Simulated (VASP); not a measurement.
# Band-edge properties of AsN, part 2 of 3

Aim: the gap of AsN, the masses at its band edges and their response to strain. The cell is generated by rule, not measured, and may not be a known phase.

VASP 6.6.1, plane waves and PAW; the level of theory is named at each step.

So far. Step 3 (Bands on a dense mesh): At 53.7 GPa the cell is away from the equilibrium volume of this level: left free, it would expand.

The structure was built from a prototype and need not be the compound's stable phase.

## (4) Bands with spin-orbit coupling

This step: LDA, spin-orbit coupling; plane waves and PAW (As, N); invented cell (VASP 6.6.1).

Spin-orbit coupling can split and shift the band edges, more so for heavy elements, so the bands are solved again with spinors.

INCAR

```
SYSTEM = AsN
PREC = Accurate
ENCUT = 520
EDIFF = 1E-06
NELM = 100
ISMEAR = 0
SIGMA = 0.02
LREAL = .FALSE.
ALGO = Normal
GGA = CA
LNONCOLLINEAR = .TRUE.
MAGMOM = 0 0 0 0 0 0
NBANDS = 22
GGA_COMPAT = .FALSE.
LASPH = .TRUE.
LSORBIT = .TRUE.
LORBIT = 11
LWAVE = .FALSE.
LCHARG = .FALSE.
KPAR = 4
ISIF = 2
```

POSCAR

```
AsN
1.0
    0.0000000000      2.2285700000      2.2285700000
    2.2285700000      0.0000000000      2.2285700000
    2.2285700000      2.2285700000      0.0000000000
As N
1 1
Direct
    0.0000000000      0.0000000000      0.0000000000
    0.2500000000      0.2500000000      0.2500000000
```

KPOINTS

```
Automatic mesh
0
Gamma
10 10 10
0 0 0
```

KPOINTS_OPT

```
Line mode
16
Line-mode
Reciprocal
  0.00000000   0.00000000   0.00000000 GAMMA
  0.50000000   0.00000000   0.50000000 X

  0.50000000   0.00000000   0.50000000 X
  0.50000000   0.25000000   0.75000000 W

  0.50000000   0.25000000   0.75000000 W
  0.37500000   0.37500000   0.75000000 K

  0.37500000   0.37500000   0.75000000 K
  0.00000000   0.00000000   0.00000000 GAMMA

  0.00000000   0.00000000   0.00000000 GAMMA
  0.50000000   0.50000000   0.50000000 L

  0.50000000   0.50000000   0.50000000 L
  0.62500000   0.25000000   0.62500000 U

  0.62500000   0.25000000   0.62500000 U
  0.50000000   0.25000000   0.75000000 W

  0.50000000   0.25000000   0.75000000 W
  0.50000000   0.50000000   0.50000000 L

  0.50000000   0.50000000   0.50000000 L
  0.37500000   0.37500000   0.75000000 K

  0.62500000   0.25000000   0.62500000 U
  0.50000000   0.00000000   0.50000000 X
```

Potentials, in the order of the species: As and N (LDA family, release 64).

Command:

```sh
$ mpirun -np 4 vasp_ncl
```

Log:

```text
[... set-up lines as in an earlier step ...]
 entering main loop
       N       E                     dE             d eps       ncg     rms          rms(c)
DAV:   1     0.311094106054E+02    0.31109E+02   -0.48809E+03  3212   0.837E+02
DAV:   2    -0.111626317527E+02   -0.42272E+02   -0.40267E+02  4304   0.177E+02
DAV:   3    -0.129096514963E+02   -0.17470E+01   -0.17285E+01  4040   0.316E+01
DAV:   4    -0.129159245594E+02   -0.62731E-02   -0.62720E-02  3524   0.223E+00
DAV:   5    -0.129159469237E+02   -0.22364E-04   -0.22365E-04  3830   0.123E-01    0.115E+01
DAV:   6    -0.114783452675E+02    0.14376E+01   -0.54585E+00  3386   0.188E+01    0.452E+00
DAV:   7    -0.114423913788E+02    0.35954E-01   -0.41909E-01  3368   0.533E+00    0.362E+00
DAV:   8    -0.114407593438E+02    0.16320E-02   -0.12127E-01  3296   0.284E+00    0.136E+00
DAV:   9    -0.114252452564E+02    0.15514E-01   -0.31943E-02  3296   0.157E+00    0.165E-01
DAV:  10    -0.114254592312E+02   -0.21397E-03   -0.33795E-03  3752   0.453E-01    0.640E-02
DAV:  11    -0.114254216087E+02    0.37623E-04   -0.74662E-05  3482   0.724E-02    0.126E-02
DAV:  12    -0.114254206110E+02    0.99770E-06   -0.51129E-06  3668   0.190E-02
   1 F= -.11425421E+02 E0= -.11425191E+02  d E =-.458759E-03  mag=    -0.0000    -0.0000    -0.0000
 Start KPOINTS_OPT (optional k-point list driver)
k-point batch [1-73\160]
       N       E                     dE             ncg
DAV:   1     0.335078750794E+04   -0.17820E+05     3212
DAV:   2     0.341771799096E+03   -0.30090E+04     4340
DAV:   3     0.218220756433E+03   -0.12355E+03     4028
DAV:   4     0.217754409967E+03   -0.46635E+00     3572
DAV:   5     0.217753128838E+03   -0.12811E-02     3836
DAV:   6     0.217753122754E+03   -0.60840E-05     3446
DAV:   7     0.217753122677E+03   -0.77204E-07     2990
[...]
k-point batch [147-160\160]
       N       E                     dE             ncg
DAV:   1     0.251180773456E+05   -0.58419E+04      616
DAV:   2     0.246172872260E+05   -0.50079E+03      848
DAV:   3     0.246003635573E+05   -0.16924E+02      784
DAV:   4     0.246003159756E+05   -0.47582E-01      688
DAV:   5     0.246003158642E+05   -0.11144E-03      730
DAV:   6     0.246003158638E+05   -0.38250E-06      662
```

Run time: 41 s. Hardware: 4 MPI ranks of AMD EPYC 7R43, shared host; peak memory 0.81 GiB; 2.7 min of CPU time.

Parts of OUTCAR (step 4):

```text
The static configuration has the point symmetry T_d .

 Found     73 irreducible k-points:

   k-points           NKPTS =     73   k-points in BZ     NKDIM =     73   number of bands    NBANDS=     22

   NELECT =      10.0000    total number of electrons

 E-fermi :   9.5961

 k-point     1 :       0.0000    0.0000    0.0000
  band No.  band energies     occupation
    ...
      6       4.5569      1.00000
      7       4.5569      1.00000
      8       4.5569      1.00000
      9       5.3680      1.00000
     10       5.3680      1.00000
     11      11.5094      0.00000
     12      11.5094      0.00000
     13      11.9498      0.00000
     14      11.9498      0.00000
     15      11.9498      0.00000
    ...

 k-point     2 :       0.1000    0.0000    0.0000
  band No.  band energies     occupation
    ...
      6       4.3686      1.00000
      7       4.4140      1.00000
      8       4.4161      1.00000
      9       6.5481      1.00000
     10       6.5481      1.00000
     11      11.5568      0.00000
     12      11.5568      0.00000
     13      11.9810      0.00000
     14      11.9810      0.00000
     15      12.1657      0.00000
    ...

  Total        7.3316592      7.3316592      7.3316592     -0.0000000     -0.0000000      0.0000000
  in kB      530.6449236    530.6449236    530.6449236     -0.0000000     -0.0000000      0.0000000
  external PRESSURE =     530.6449236 kB  Pullay stress =       0.0000000 kB

 POSITION                                       TOTAL-FORCE (eV/Angst)
 -----------------------------------------------------------------------------------
      0.00000      0.00000      0.00000        -0.000000     -0.000000      0.000000
      1.11428      1.11428      1.11428         0.000000      0.000000     -0.000000
 -----------------------------------------------------------------------------------
    total drift:                               -0.000000     -0.000000     -0.000000

  FREE ENERGIE OF THE ION-ELECTRON SYSTEM (eV)
  ---------------------------------------------------
  free  energy   TOTEN  =       -11.4254206110 eV

  energy  without entropy=      -11.4249618516  energy(sigma->0) =      -11.42519123

 Spin-Orbit-Coupling matrix elements
 Ion:    1  E_soc:     -0.0192416
 Ion:    2  E_soc:     -0.0001666

 total charge
# of ion       s       p       d       tot
------------------------------------------
    1        1.347   1.292   0.211   2.851
    2        1.371   2.359   0.000   3.730
--------------------------------------------------
tot          2.719   3.651   0.211   6.581

 magnetization (x)
# of ion       s       p       d       tot
------------------------------------------
    1       -0.000  -0.000   0.000  -0.000
    2       -0.000   0.000   0.000   0.000
--------------------------------------------------
tot         -0.000   0.000   0.000   0.000

 magnetization (y)
# of ion       s       p       d       tot
------------------------------------------
    1       -0.000   0.000   0.000  -0.000
    2        0.000  -0.000   0.000  -0.000
--------------------------------------------------
tot         -0.000  -0.000   0.000  -0.000

 magnetization (z)
# of ion       s       p       d       tot
------------------------------------------
    1       -0.000  -0.000  -0.000  -0.000
    2       -0.000  -0.000   0.000  -0.000
--------------------------------------------------
tot         -0.000  -0.000  -0.000  -0.000

[... 6 parts as in an earlier step ...]

[... 6 further parts left out ...]
```

LASPH is switched on together with spin-orbit coupling, so the change from the scalar run holds both.

Numbers from this step:

```yaml
bands: 22
irreducible_k_points: 73
free_energy_toten: -11.43 eV
energy_at_zero_smearing: -11.43 eV
fermi_energy: 9.596 eV
pressure: 53.06 GPa
```

The spin moment in the PAW sphere vanishes on all atoms.

On-site spin-orbit energy by atom:

```
atom  on-site spin-orbit energy (eV)
 As1                         -0.0192
  N2                         -0.0002
```

Electronic bands along the path, in eV, zero at the Fermi level; # counts the bands kept:

```
          point     #5     #6     #7     #8     #9    #10   #11   #12
              Γ  -5.04  -5.04  -4.23  -4.23   1.91   1.91  2.35  2.35
0.53 of the way  -6.99  -6.99  -0.98  -0.98  -0.42  -0.42  5.00  5.00
              X  -8.07  -8.07  -2.51  -2.51  -0.81  -0.81  7.31  7.31
0.47 of the way  -8.59  -8.59  -1.26  -1.21   0.15   0.15  5.93  6.06
              W  -9.14  -9.09   1.14   1.16   1.47   1.49  3.30  3.53
0.53 of the way  -8.22  -8.17  -0.30  -0.27   1.53   1.54  4.45  4.61
              K  -7.58  -7.58  -1.22  -1.22   1.53   1.53  5.71  5.88
0.47 of the way  -5.84  -5.84  -0.74  -0.72   2.04   2.07  3.32  3.34
              Γ  -5.04  -5.04  -4.23  -4.23   1.91   1.91  2.35  2.35
0.47 of the way  -5.64  -5.63  -2.28  -2.28   2.46   2.46  2.90  2.90
              L  -6.21  -6.21  -2.58  -2.58   3.07   3.07  3.27  3.27
0.47 of the way  -6.75  -6.74  -0.94  -0.92   1.99   2.02  4.22  4.25
              U  -7.58  -7.58  -1.22  -1.22   1.53   1.53  5.71  5.88
0.47 of the way  -8.22  -8.17  -0.30  -0.27   1.53   1.54  4.45  4.61
              W  -9.14  -9.09   1.14   1.16   1.47   1.49  3.30  3.53
0.53 of the way  -7.09  -7.03  -0.43  -0.40   1.72   1.76  3.84  3.97
              L  -6.21  -6.21  -2.58  -2.58   3.07   3.07  3.27  3.27
0.53 of the way  -6.86  -6.86  -0.80  -0.78   1.95   1.97  4.42  4.52
              K  -7.58  -7.58  -1.22  -1.22   1.53   1.53  5.71  5.88
      jump to U  -7.58  -7.58  -1.22  -1.22   1.53   1.53  5.71  5.88
0.53 of the way  -8.00  -7.99  -2.00  -1.97  -0.20  -0.20  6.90  7.02
              X  -8.07  -8.07  -2.51  -2.51  -0.81  -0.81  7.31  7.31
```

Of the projections kept (As, N), the largest for each band there; the rest of the weight can lie on other orbitals:

```
point      #5      #6       #7       #8       #9      #10      #11      #12
    Γ  N 0.80  N 0.80   N 0.60   N 0.60  As 0.95  As 0.95  As 0.96  As 0.96
    X  N 0.61  N 0.61  As 0.75  As 0.75  As 0.58  As 0.58   N 0.84   N 0.84
    W  N 0.56  N 0.52   N 0.67   N 0.66   N 0.67   N 0.67  As 0.76  As 0.77
    K  N 0.63  N 0.63  As 0.66  As 0.66   N 0.67   N 0.68  As 0.50   N 0.53
    Γ  N 0.80  N 0.80   N 0.60   N 0.60  As 0.95  As 0.95  As 0.96  As 0.96
    L  N 0.70  N 0.70  As 0.60  As 0.60  As 0.83  As 0.83  As 0.85  As 0.85
```

## (5) Orbitals for bands with HSE06

This step: PBE; plane waves and PAW (As, N); invented cell (VASP 6.6.1).

The hybrid starts from PBE orbitals, which saves many expensive cycles.

INCAR

```
SYSTEM = AsN
PREC = Accurate
ENCUT = 520
EDIFF = 1E-05
NELM = 100
ISMEAR = 0
SIGMA = 0.02
LREAL = .FALSE.
ALGO = Normal
GGA = PE
NBANDS = 11
LORBIT = 11
LWAVE = .TRUE.
LCHARG = .FALSE.
KPAR = 4
```

POSCAR is that of step 4.

KPOINTS

```
Automatic mesh
0
Gamma
6 6 6
0 0 0
```

Command:

```sh
$ mpirun -np 4 vasp_std
```

Log:

```text
[banner, memory and clock lines left out]
running    4 mpi-ranks, on    1 nodes
 distrk:  each k-point on    1 cores,    4 groups
 distr:  one band on    1 cores,    1 groups

 POSCAR found type information on POSCAR AsN
 POSCAR found :  2 types and       2 ions
|                                                                             |
|               ----> ADVICE to this user running VASP <----                  |
|                                                                             |
|     You enforced a specific xc type in the INCAR file but a different       |
|     [... a line on the potential file left out ...]
|     I HOPE YOU KNOW WHAT YOU ARE DOING!                                     |
|                                                                             |

 LDA part: xc-table for (Slater+PW92), standard interpolation
 POSCAR, INCAR and KPOINTS ok, starting setup
 FFT: planning ... GRIDC
 FFT: planning ... GRID_SOFT
 FFT: planning ... GRID
 WAVECAR not read
 entering main loop
       N       E                     dE             d eps       ncg     rms          rms(c)
DAV:   1     0.256242778171E+02    0.25624E+02   -0.55573E+03   352   0.835E+02
DAV:   2    -0.985708330470E+01   -0.35481E+02   -0.34319E+02   437   0.151E+02
DAV:   3    -0.110331070163E+02   -0.11760E+01   -0.11567E+01   439   0.258E+01
DAV:   4    -0.110362562288E+02   -0.31492E-02   -0.31491E-02   376   0.164E+00
DAV:   5    -0.110362651225E+02   -0.88936E-05   -0.88945E-05   424   0.824E-02    0.118E+01
DAV:   6    -0.941867996580E+01    0.16176E+01   -0.13170E+01   367   0.199E+01    0.489E+00
DAV:   7    -0.937157787148E+01    0.47102E-01   -0.63858E-01   361   0.480E+00    0.375E+00
DAV:   8    -0.936338552340E+01    0.81923E-02   -0.77083E-02   388   0.154E+00    0.983E-01
DAV:   9    -0.936049862520E+01    0.28869E-02   -0.12293E-02   385   0.489E-01    0.172E-01
DAV:  10    -0.936047459172E+01    0.24033E-04   -0.61475E-04   391   0.159E-01    0.428E-02
DAV:  11    -0.936047640432E+01   -0.18126E-05   -0.33435E-05   372   0.380E-02
   1 F= -.93604764E+01 E0= -.93598803E+01  d E =-.119212E-02
 writing wavefunctions
```

Elapsed: 2.6 s, on 4 MPI ranks; peak memory 0.42 GiB; 7.3 s of CPU time.

OUTCAR, selected parts (step 5):

```text
   k-points           NKPTS =     16   k-points in BZ     NKDIM =     16   number of bands    NBANDS=     11

   NELECT =      10.0000    total number of electrons

 E-fermi :  10.3947

 k-point     1 :       0.0000    0.0000    0.0000
  band No.  band energies     occupation
      1     -11.6855      2.00000
      2       4.9051      2.00000
      3       4.9051      2.00000
      4       4.9051      2.00000
      5       5.5221      2.00000
      6      12.1893      0.00000
      7      12.1893      0.00000
      8      12.1893      0.00000
      9      19.6682      0.00000
     10      23.2811      0.00000
    ...

  Total        9.0986598      9.0986598      9.0986598      0.0000000      0.0000000     -0.0000000
  in kB      658.5354714    658.5354714    658.5354714      0.0000000      0.0000000     -0.0000000
  external PRESSURE =     658.5354714 kB  Pullay stress =       0.0000000 kB

  FREE ENERGIE OF THE ION-ELECTRON SYSTEM (eV)
  ---------------------------------------------------
  free  energy   TOTEN  =        -9.3604764043 eV

  energy  without entropy=       -9.3592842799  energy(sigma->0) =       -9.35988034

[... 7 parts as in an earlier step ...]

[... 10 further parts left out ...]
```

The k-mesh is coarse for a metal. The PAW data sets were made with LDA, a small mismatch for this functional.

This step gave:

| Item | Value |
| --- | --- |
| SCF cycles | 11 |
| bands | 11 |
| irreducible k-points | 16 |
| free energy (TOTEN) | -9.360 eV |
| energy at zero smearing | -9.360 eV |
| Fermi energy | 10.39 eV |
| pressure | 65.85 GPa |

(Part 2 of 3 ends here.)

[Lines on the potential files, build, host, timing and source positions are cut from VASP's logs without a mark.]

[Logs are printed without paths, hosts, clocks, repeated set-up lines and the standing remarks that a program may print on its own settings, such as how far it seeks lower states.]

[Hosts, paths, dates, database ids (printed as entryN), source tags and the programs' standing remarks are cut or masked in the printed files.]

[In band tables of VASP the shares of atoms and orbitals are scaled to a sum of 1 inside the atoms' spheres.]
